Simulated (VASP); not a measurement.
# CsBe3Ge3 (Pm-3m) in VASP: notebook, part 2 of 2

VASP 6.6.1. Earlier steps stand in the parts before.

## (5) Single point, PBE (species swapped into the Ca3PCl3 type (Pm-3m, No. 221))

The input, INCAR:

```
SYSTEM = CsBe3Ge3
PREC     = Accurate       ! precision mode
ENCUT    = 520            ! plane-wave cutoff, eV
EDIFF    = 1E-7           ! SCF threshold, eV
ISMEAR   = 0              ! smearing method
SIGMA    = 0.1            ! smearing width, eV
LREAL    = .FALSE.        ! projectors in reciprocal space
LASPH    = .TRUE.         ! aspherical terms in the spheres
NELM     = 100            ! most SCF steps
ALGO     = Fast           ! electronic algorithm
ISIF     = 2              ! what is computed and relaxed
LWAVE    = .FALSE.        ! write WAVECAR
LCHARG   = .TRUE.         ! write CHGCAR
GGA      = PE             ! functional
LELF     = .TRUE.         ! ELF
LVHAR    = .TRUE.       
NBANDS   = 38             ! bands
```

The input, KPOINTS:

```
regular mesh
0
G
  8 8 8
  0 0 0
```

The input, POSCAR:

```
CsBe3Ge3
1.0
    5.4213048598      0.0000000000      0.0000000000
    0.0000000000      5.4213048598      0.0000000000
    0.0000000000      0.0000000000      5.4213048598
Cs Be Ge
1 3 3
Direct
    0.0000000000      0.0000000000      0.0000000000
    0.0000000000      0.5000000000      0.5000000000
    0.5000000000      0.0000000000      0.5000000000
    0.5000000000      0.5000000000      0.0000000000
    0.5000000000      0.0000000000      0.0000000000
    0.0000000000      0.5000000000      0.0000000000
    0.0000000000      0.0000000000      0.5000000000
```

Potentials or basis: VASP PAW PBE potentials, release 64 (Cs_sv, Be, Ge_d).

On the command line:

```console
cat potpaw_PBE.64/Cs_sv/POTCAR potpaw_PBE.64/Be/POTCAR potpaw_PBE.64/Ge_d/POTCAR > POTCAR
mpirun -np 1 vasp_std > vasp.out
```

OUTCAR:

```text
SYSTEM = CsBe3Ge3
   PREC = Accurate
   ENCUT = 520
   EDIFF = 1E-7
   ISMEAR = 0
   LREAL = .FALSE.
   LASPH = .TRUE.
   NELM = 100
   ISIF = 2
   GGA = PE

 ion  position               nearest neighbor table
   1  0.000  0.000  0.000-   5 2.71   6 2.71   7 2.71   7 2.71   6 2.71   5 2.71
   2  0.000  0.500  0.500-
   3  0.500  0.000  0.500-
   4  0.500  0.500  0.000-
   5  0.500  0.000  0.000-   1 2.71   1 2.71
   6  0.000  0.500  0.000-   1 2.71   1 2.71
   7  0.000  0.000  0.500-   1 2.71   1 2.71

  LATTYP: Found a simple cubic cell.
 ALAT       =     5.4213048598

  Lattice vectors:

 A1 = (   5.4213048598,   0.0000000000,   0.0000000000)
 A2 = (   0.0000000000,   5.4213048598,   0.0000000000)
 A3 = (   0.0000000000,   0.0000000000,   5.4213048598)

Analysis of symmetry for initial positions (statically):
=====================================================================
 Subroutine PRICEL returns:
 Original cell was already a primitive cell.

 Routine SETGRP: Setting up the symmetry group for a
[... 184 lines left out ...]
 fundamental gap:      0.0499716381
 Fermi energy:         3.3084544837

 k-point     1 :       0.0000    0.0000    0.0000
  band No.  band energies     occupation
      1     -21.3772      2.00000
      2     -21.2326      2.00000
      3     -21.2326      2.00000
      4     -21.1684      2.00000
      5     -21.1684      2.00000
      6     -21.1684      2.00000
[... 973 lines left out ...]
     37       7.5912      0.00000
     38       7.6723      0.00000

 [... further k-points ...]

------------------------ aborting loop because EDIFF is reached ----------------------------------------

  FORCE on cell =-STRESS in cart. coord.  units (eV):
  Direction    XX          YY          ZZ          XY          YZ          ZX
  --------------------------------------------------------------------------------------
  -------------------------------------------------------------------------------------
  Total        0.3950430      0.3950430      0.3950430     -0.0000000      0.0000000     -0.0000000
  in kB        3.9723135      3.9723135      3.9723135     -0.0000000      0.0000000     -0.0000000
  external PRESSURE =       3.9723135 kB  Pullay stress =       0.0000000 kB

 VOLUME and BASIS-vectors are now :
 -----------------------------------------------------------------------------
  energy-cutoff  :      520.00
  volume of cell :      159.34
      direct lattice vectors                 reciprocal lattice vectors
     5.421304860  0.000000000  0.000000000     0.184457437  0.000000000  0.000000000
     0.000000000  5.421304860  0.000000000     0.000000000  0.184457437  0.000000000
     0.000000000  0.000000000  5.421304860     0.000000000  0.000000000  0.184457437

 POSITION                                       TOTAL-FORCE (eV/Angst)
 -----------------------------------------------------------------------------------
      0.00000      0.00000      0.00000         0.000000      0.000000      0.000000
      0.00000      2.71065      2.71065         0.000000      0.000000      0.000000
      2.71065      0.00000      2.71065         0.000000      0.000000      0.000000
      2.71065      2.71065      0.00000         0.000000      0.000000      0.000000
      2.71065      0.00000      0.00000         0.000000      0.000000      0.000000
      0.00000      2.71065      0.00000         0.000000      0.000000      0.000000
      0.00000      0.00000      2.71065         0.000000      0.000000      0.000000
 -----------------------------------------------------------------------------------
    total drift:                               -0.000000      0.000000     -0.000000

  FREE ENERGIE OF THE ION-ELECTRON SYSTEM (eV)
  ---------------------------------------------------
  free  energy   TOTEN  =       -15.7375072517 eV

  energy  without entropy=      -15.7191350254  energy(sigma->0) =      -15.72832114
```

Wall time 4.1 min (1 thread of Intel Xeon Platinum 8559C (Emerald Rapids), shared host); peak memory 0.35 GiB.

Results:

* Free energy: -15.7375 eV
* Pressure: 0.4 GPa
* Band gap on the k mesh: none (metal or under the smearing width)

## (6) Relaxation of cell and atoms, PBE (species swapped into the Ca3PCl3 type (Pm-3m, No. 221))

The input, INCAR:

```
ALGO     = Fast           # electronic algorithm
EDIFF    = 1E-7           # SCF threshold, eV
EDIFFG   = -0.01          # ionic threshold
ENCUT    = 600            # plane-wave cutoff, eV
GGA      = PE             # functional
IBRION   = 2              # ionic algorithm
ISIF     = 3              # what is computed and relaxed
ISMEAR   = 0              # smearing method
LASPH    = T              # aspherical terms in the spheres
LCHARG   = F              # write CHGCAR
LREAL    = F              # projectors in reciprocal space
LWAVE    = F              # write WAVECAR
NELM     = 100            # most SCF steps
NSW      = 100            # ionic steps
PREC     = Accurate       # precision mode
SIGMA    = 0.1            # smearing width, eV
```

The input, KPOINTS:

```
k-points
0
Gamma
  8 8 8
```

Changes to POSCAR since step 5:

```diff
@@ -2,5 +2,5 @@
 1.0
-    5.4213048598      0.0000000000      0.0000000000
-    0.0000000000      5.4213048598      0.0000000000
-    0.0000000000      0.0000000000      5.4213048598
+    5.3879750124      0.0000000000      0.0000000000
+    0.0000000000      5.3879750124      0.0000000000
+    0.0000000000      0.0000000000      5.3879750124
 Cs Be Ge
```

Potentials or basis: VASP PAW PBE potentials, release 64 (Cs_sv, Be, Ge_d).

On the command line:

```console
cat potpaw_PBE.64/Cs_sv/POTCAR potpaw_PBE.64/Be/POTCAR potpaw_PBE.64/Ge_d/POTCAR > POTCAR
mpirun -np 1 vasp_std > vasp.out
```

Run time: 7.7 min. Hardware: 1 thread of Intel Xeon Platinum 8559C (Emerald Rapids), shared host; peak memory 0.47 GiB.

It converged, with:

* Free energy: -15.7400 eV
* Relaxed volume: 23.02 Å³/atom
* Relaxed cell: a = 5.442 Å, b = 5.442 Å, c = 5.442 Å, α = 90.00°, β = 90.00°, γ = 90.00°
* Space group after relaxing (to 0.05 Å): Pm-3m (No. 221)
* Energy gained by relaxing: 2.3 meV/atom
* Ionic steps: 3
* Pressure after relaxing: 0.0 GPa
* Band gap on the k mesh: none (metal or under the smearing width)

The path:
| step | energy change (eV) | largest force (eV/Å) | pressure (GPa) | volume (Å³) |
| --- | --- | --- | --- | --- |
| 1 | 0.0000 | 0.0000 | 1.13 | 156.41 |
| 2 | -0.0154 | 0.0000 | 0.26 | 160.01 |
| 3 | -0.0164 | 0.0000 | 0.01 | 161.13 |

Final structure:
```xyz
7
Lattice="5.4416 0.0000 0.0000 0.0000 5.4416 0.0000 0.0000 0.0000 5.4416" Properties=species:S:1:pos:R:3 pbc="T T T"
Cs    0.0000    0.0000    0.0000
Be    0.0000    2.7208    2.7208
Be    2.7208    0.0000    2.7208
Be    2.7208    2.7208    0.0000
Ge    2.7208    0.0000    0.0000
Ge    0.0000    2.7208    0.0000
Ge    0.0000    0.0000    2.7208
```

Levels at points of the mesh, in eV from the Fermi level:
```tsv
k point	band 27	band 28	band 29	band 30	band 31	band 32
(0.00, 0.00, 0.00)	-1.13	-1.13	-0.25	0.22	0.22	2.62
(0.50, 0.00, 0.00)	-1.47	-1.47	-1.01	0.21	2.82	2.83
(0.50, 0.50, 0.00)	-2.16	-0.85	-0.83	1.03	1.62	1.68
(0.50, 0.50, 0.50)	-0.72	-0.65	-0.65	1.99	1.99	1.99
```

The run has no spin-orbit coupling, so splittings on Cs are missing.

## (7) The runs side by side

| task | cell | k mesh | cutoff (eV) | gap on the mesh (eV) | pressure (GPa) | relaxed volume (Å³/atom) |
| --- | --- | --- | --- | --- | --- | --- |
| single point | species swapped into the Ca3PCl3 type (Pm-3m, No. 221) | 4 × 4 × 4 | 520 | none | 9.5 | - |
| relaxation of cell and atoms | relaxed from: species swapped into the Ca3PCl3 type (Pm-3m, No. 221) | 4 × 4 × 4 | 600 | none | -0.2 | 22.79 |
| single point | species swapped into the Ca3PCl3 type (Pm-3m, No. 221) | 8 × 8 × 8 | 520 | none | 0.4 | - |
| relaxation of cell and atoms | relaxed from: species swapped into the Ca3PCl3 type (Pm-3m, No. 221) | 8 × 8 × 8 | 600 | none | 0.0 | 23.02 |

Alike in all rows: level PBE; potentials or basis VASP PAW PBE potentials, release 64 (Cs_sv, Be, Ge_d); no spin polarisation; smearing gaussian 0.1 eV.

Caveats: the volume moved by over 15 % at a fixed basis, so the end points are rough (some runs).

Absolute energies hang on the potentials; compare differences alone.
